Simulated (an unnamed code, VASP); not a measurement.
**AlGaAs2: VASP beside the unnamed code**

Aim: how closely do two programs agree when they are given the same cell, functional and k mesh? The cell is generated by rule, not measured, and may not be a known phase. The cell is taken from a series of runs on this material, whose earlier steps may have relaxed, scaled, displaced or heated it; both programs get it as it stands.

Program: the unnamed code. Level of theory: plane waves, with VASP 6.6.1 beside it; LDA. Results are calculated unless marked as measured.

The structure was built from a prototype and need not be the compound's stable phase.

## 1. The starting structure

The structure is tetragonal, space group P-4m2 (No. 115). The conventional cell has a = 3.972 Å, b = 3.972 Å, c = 28.074 Å, α = 90.00°, β = 90.00°, γ = 90.00°. Ga has 4 As at 2.43 Å nearest. Nearest to Ga lie 4 As at 2.43 Å. Nearest to As lie 4 Ga at 2.43 Å. Nearest to As lie 2 Ga at 2.43 Å and 2 Al at 2.43 Å. Farther neighbours are not listed.

## 2. The unnamed code: relaxation of cell and atoms, LDA

The unnamed code runs on its PAW soft_1 files.

The relaxed volume is the usual yardstick between codes: in a stiff, nearly cubic crystal its relative difference is about their pressure difference at one cell divided by the bulk modulus.

Contents of input.yaml:

```yaml
crystal:
  lattice:
    - [3.9715498761, 0.0, 0.0]
    - [0.0, 3.9715498761, 0.0]
    - [0.0, 0.0, 28.0740100008]
  atoms:
    - { symbol: Ga, position: [0.0, 0.0, 0.0009222367] }
    - { symbol: As, position: [0.5, 0.0, 0.0507060343] }
    - { symbol: Ga, position: [0.5, 0.5, 0.1004573267] }
    - { symbol: As, position: [0.0, 0.5, 0.1502295348] }
    - { symbol: Ga, position: [0.0, 0.0, 0.2] }
    - { symbol: As, position: [0.5, 0.0, 0.2497704652] }
    - { symbol: Ga, position: [0.5, 0.5, 0.2995426733] }
    - { symbol: As, position: [0.0, 0.5, 0.3492939657] }
    - { symbol: Ga, position: [0.0, 0.0, 0.3990777633] }
    - { symbol: As, position: [0.5, 0.0, 0.4490208036] }
    - { symbol: Al, position: [0.5, 0.5, 0.4991004582] }
    - { symbol: As, position: [0.0, 0.5, 0.549306334] }
    - { symbol: Al, position: [0.0, 0.0, 0.599536777] }
    - { symbol: As, position: [0.5, 0.0, 0.6497705664] }
    - { symbol: Al, position: [0.5, 0.5, 0.7] }
    - { symbol: As, position: [0.0, 0.5, 0.7502294336] }
    - { symbol: Al, position: [0.0, 0.0, 0.800463223] }
    - { symbol: As, position: [0.5, 0.0, 0.850693666] }
    - { symbol: Al, position: [0.5, 0.5, 0.9008995418] }
    - { symbol: As, position: [0.0, 0.5, 0.9509791964] }
kpoints:
  mp_grid: { grid: [8, 8, 1] }
hamiltonian:
  xc: lda
  pseudopotentials: { kind: paw, paw: { folder: soft_1 }, xc_functional: pbe }
scf:
  occupations: { method: fixed }
output:
  forces: true
  stress: true
  eigenvalues: true
relax:
  adjacent_minimum: "off"
  f_tol: 0.001
  max_steps: 60
  cell: { stress_tol: 0.01 }
```

Command:

```sh
dft run input.yaml --threads 8 --pin off --max-ram 20480MiB --backend cpu --events-out ev --progress --plain --runs-dir out
```

Numbers of over 12 decimals in the logs are rounded to 6 here.

The log of the run:

```text
Engine: dft, aarch64-unknown-linux-gnu
Pseudopotentials: kind: paw
Pseudopotential: Ga, paw, valence charge 13, recommended cutoff 420 eV (normal), soft_1/Ga.paw
Pseudopotential: As, paw, valence charge 15, recommended cutoff 420 eV (normal), soft_1/As.paw
Pseudopotential: Al, paw, valence charge 3, recommended cutoff 420 eV (normal), soft_1/Al.paw
Functional definition: SPW92
  exchange = slater_x
  correlation = pw_c
Crystal: 20 atoms, lattice volume = 442.817 Å³
Basis set: ecut = 420 eV, 8701 PW (Γ)
Bands: 138, of which v1, the nominal top of the filled ones, is band 115 counted from 1 (114 counted from 0)
Symmetry: 8 space group operations
Space group: P-4m2 (ITA 115), of the structure as read, at distance tolerance 7.6e-5 Å
k-points: 15 of 64
Non-local potential: Ga, projectors of the file, l = 0: 2, l = 1: 2, l = 2: 3, l = 3: 1
Non-local potential: As, projectors of the file, l = 0: 2, l = 1: 2, l = 2: 3, l = 3: 1
Non-local potential: Al, projectors of the file, l = 0: 2, l = 1: 2, l = 2: 1
PAW form: soft (Blöchl's): semilocal exchange-correlation on the pseudo side does not see the compensation charge
PAW frozen core: Ga, regenerated for the run's functional, and the local potential with it (the file was generated under x = pbe(κ = 0.804, μ = 0.219515), c = pbe(β = 0.066725))
PAW frozen core: As, regenerated for the run's functional, and the local potential with it (the file was generated under x = pbe(κ = 0.804, μ = 0.219515), c = pbe(β = 0.066725))
PAW frozen core: Al, regenerated for the run's functional, and the local potential with it (the file was generated under x = pbe(κ = 0.804, μ = 0.219515), c = pbe(β = 0.066725))
PAW one-centre angular grid: Ga, 590 points (default); XC on 64 Gauss nodes
PAW one-centre angular grid: As, 590 points (default); XC on 64 Gauss nodes
PAW one-centre angular grid: Al, 110 points (default); XC on 64 Gauss nodes
Initial density: superposition of atomic densities (chi_scale 0.1, normalization cell, long waves 15 % of neutral atoms (reshape's long-wave potential 1.15 eV rms, cloud 2.41 Å wide))
Initial wavefunctions: pseudopotential atomic-orbital guess
Functional: x = slater, c = lda
SCF iter   1: F=—  HF=-68846.568073 eV  |F-HF|=—  |Δ(HF+E_count)|=         —  Δρ=4.17e-2  dr2=1.10e1  ethr=3.10e-3  ⟨swp⟩=4.6  Hψ=6547  notcnv=0  defer=297
preconditioner: auto → Resta (q_TF=auto, 2.446 Å⁻¹)  ε∞=3.4  [insulator: Δε(μ)=0.301 eV  Ē_g=13.096 eV  n_scr=124 (ndim 8)  ℏωp=20.1 eV  f_vac=0.000  ε∞_Penn≈3.4]
SCF iter   2: F=—  HF=-68844.783860 eV  |F-HF|=—  |Δ(HF+E_count)|=    1.78e0  Δρ=2.29e-2  dr2=3.18e0  ethr=3.10e-3  ⟨swp⟩=2.5  Hψ=2539  notcnv=0  defer=284
SCF iter   3: F=—  HF=-68844.211257 eV  |F-HF|=—  |Δ(HF+E_count)|=   5.73e-1  Δρ=1.14e-2  dr2=1.27e0  ethr=1.38e-3  ⟨swp⟩=2.2  Hψ=2486  notcnv=0  defer=293
SCF iter   4: F=—  HF=-68843.979373 eV  |F-HF|=—  |Δ(HF+E_count)|=   2.32e-1  Δρ=1.79e-3  dr2=2.83e-2  ethr=5.51e-4  ⟨swp⟩=2.1  Hψ=2432  notcnv=0  defer=306
SCF iter   5: F=—  HF=-68843.980932 eV  |F-HF|=—  |Δ(HF+E_count)|=   1.56e-3  Δρ=9.47e-4  dr2=9.02e-3  ethr=1.23e-5  ⟨swp⟩=2.9  Hψ=3613  notcnv=0  defer=315
SCF iter   6: F=—  HF=-68843.980401 eV  |F-HF|=—  |Δ(HF+E_count)|=   5.30e-4  Δρ=2.56e-4  dr2=3.89e-4  ethr=3.92e-6  ⟨swp⟩=2.4  Hψ=2843  notcnv=0  defer=315
SCF iter   7: F=—  HF=-68843.980398 eV  |F-HF|=—  |Δ(HF+E_count)|=   3.56e-6  Δρ=1.02e-4  dr2=6.45e-5  ethr=1.69e-7  ⟨swp⟩=2.0  Hψ=3442  notcnv=0  defer=300
SCF iter   8: F=—  HF=-68843.980520 eV  |F-HF|=—  |Δ(HF+E_count)|=   1.22e-4  Δρ=3.45e-5  dr2=5.27e-6  ethr=2.80e-8  ⟨swp⟩=2.0  Hψ=3344  notcnv=0  defer=242
SCF iter   9: F=—  HF=-68843.980523 eV  |F-HF|=—  |Δ(HF+E_count)|=   3.52e-6  Δρ=1.63e-5  dr2=1.77e-6  ethr=2.29e-9  ⟨swp⟩=2.0  Hψ=3256  notcnv=0  defer=242
SCF iter  10: F=-68843.980523 eV  HF=-68843.980523 eV  |F-HF|=2.58e-8  |Δ(HF+E_count)|=   6.85e-7  Δρ=3.53e-6  dr2=5.15e-8  ethr=4.35e-11  ⟨swp⟩=12.1  Hψ=13841  notcnv=0
SCF 1 converged in 10 iterations: F = -68843.980523 eV  dr2 = 5.15e-8
  greatest PAW one-centre occupation: 0.999 electrons in one spin orbital (limit 2), on the As atom at site 5 (counted from 0), in its partial waves of l = 2
relax step   1: F+E_penalty+E_count = -68843.98052265 eV  Δ(F+E_penalty+E_count) = +0.000e0 eV  max|allowed force component| = 2.964e-3 eV/Å  Δτ_max = 0.0000 Å  P = +0.007 GPa  Ω = 442.817 Å³  (10 SCF iters, dr2 threshold 1.00e-7 eV, accepted)
Crystal: 20 atoms, lattice volume = 442.852 Å³
Initial density: handed on by an earlier stage of this run
Initial wavefunctions: those handed on with the density
iter 1 solved again at ethr=2.58e-9 eV; its pass at ethr=3.10e-3 eV (dr2=5.94e-6 eV) is discarded
SCF iter   1: F=—  HF=-68843.980529 eV  |F-HF|=—  |Δ(HF+E_count)|=         —  Δρ=5.18e-5  dr2=6.26e-6  ethr=2.58e-9  ⟨swp⟩=2.2  Hψ=7495  notcnv=0  defer=241
[...]
atom   1  Ga     0.00000000     0.00000000    -0.00003304
  atom   2  As     0.00000000     0.00000000     0.00021421
  atom   3  Ga     0.00000000     0.00000000     0.00026342
  atom   4  As     0.00000000     0.00000000     0.00014379
  atom   5  Ga    -0.00000000     0.00000000     0.00000000
  atom   6  As     0.00000000     0.00000000    -0.00014379
  atom   7  Ga     0.00000000     0.00000000    -0.00026342
  atom   8  As     0.00000000     0.00000000    -0.00021421
  atom   9  Ga     0.00000000     0.00000000     0.00003304
  atom  10  As     0.00000000     0.00000000     0.00055342
  atom  11  Al     0.00000000     0.00000000     0.00062326
  atom  12  As     0.00000000     0.00000000    -0.00005712
  atom  13  Al    -0.00000000    -0.00000000    -0.00046022
  atom  14  As     0.00000000     0.00000000    -0.00008083
  atom  15  Al     0.00000000    -0.00000000     0.00000000
  atom  16  As    -0.00000000    -0.00000000     0.00008083
  atom  17  Al     0.00000000    -0.00000000     0.00046022
  atom  18  As     0.00000000     0.00000000     0.00005712
  atom  19  Al    -0.00000000    -0.00000000    -0.00062326
  atom  20  As     0.00000000     0.00000000    -0.00055342
  max |Σ_I F_I| component: 8.46e-18 eV/Å
--- Stress (GPa, compression-positive) ---
       -0.002699       0.000000      -0.000000
        0.000000      -0.002699      -0.000000
        0.000000      -0.000000       0.006801
  P = ⅓ Tr σ = 0.0005 GPa (0.005 kbar)
--- Band table (eV; the first three rows and the last of 15) ---
  k-point 0: bands = [... 111 lower, 6.6068, 7.0226, 7.0767, 7.0767, 8.1277, 8.1823, 8.4186, 8.5471, ... 19 higher]
  k-point 1: bands = [... 111 lower, 6.6026, 6.7438, 6.8348, 7.0258, 8.5369, 8.7655, 8.8457, 8.9032, ... 19 higher]
  k-point 2: bands = [... 111 lower, 6.3704, 6.4600, 6.5456, 6.8403, 8.8381, 8.9471, 8.9732, 9.1805, ... 19 higher]
  k-point 14: bands = [... 111 lower, 4.5090, 4.5153, 4.5153, 4.5235, 8.2489, 8.2489, 8.7790, 8.9665, ... 19 higher]
--- Relaxed structure (2 steps of the walk, 2 accepted, 1 SCFs on fresh bases) ---
  F+E_penalty+E_count = -68843.98052232 eV   max|allowed force component| = 6.233e-4 eV/Å   (the final SCF, on the basis selected at the relaxed cell)
  cell:  # Å, volume = 442.8524 Å³
    - [3.972354, 0, 0.0]
    - [0, 3.972354, 0.0]
    - [0.0, 0.0, 28.064873]
  atoms:
    - { symbol: Ga, position: [0, 0, 0.000942373] }
    - { symbol: As, position: [0.500000, 0.0, 0.050715] }
    - { symbol: Ga, position: [0.500000, 0.500000, 0.100457] }
    - { symbol: As, position: [0, 0.500000, 0.150228] }
    - { symbol: Ga, position: [0, 0.0, 0.200000] }
    - { symbol: As, position: [0.500000, 0.0, 0.249772] }
    - { symbol: Ga, position: [0.500000, 0.500000, 0.299543] }
    - { symbol: As, position: [0, 0.500000, 0.349285] }
    - { symbol: Ga, position: [0, 0, 0.399058] }
    - { symbol: As, position: [0.500000, 0.0, 0.448991] }
    - { symbol: Al, position: [0.500000, 0.500000, 0.499069] }
    - { symbol: As, position: [0, 0.500000, 0.549290] }
    - { symbol: Al, position: [0, 0.0, 0.599533] }
    - { symbol: As, position: [0.500000, 0.0, 0.649770] }
    - { symbol: Al, position: [0.500000, 0.500000, 0.700000] }
    - { symbol: As, position: [0, 0.500000, 0.750230] }
    - { symbol: Al, position: [0, 0, 0.800467] }
    - { symbol: As, position: [0.500000, 0.0, 0.850710] }
    - { symbol: Al, position: [0.500000, 0.500000, 0.900931] }
    - { symbol: As, position: [0, 0.500000, 0.951009] }
```

It took 62 s on 8 threads of Arm Neoverse V2, shared host; peak memory 2.6 GiB.

(Part 1 of 2 ends here.)

[Lines on the potential files, build, host, timing and source positions are cut from VASP's logs without a mark.]

[Logs are printed without paths, hosts, clocks, repeated set-up lines and the standing remarks that a program may print on its own settings, such as how far it seeks lower states.]

[Hosts, paths, dates, database ids (printed as entryN), source tags and the programs' standing remarks are cut or masked in the printed files.]

[VASP runs that did not converge can be left out without a line of their own.]
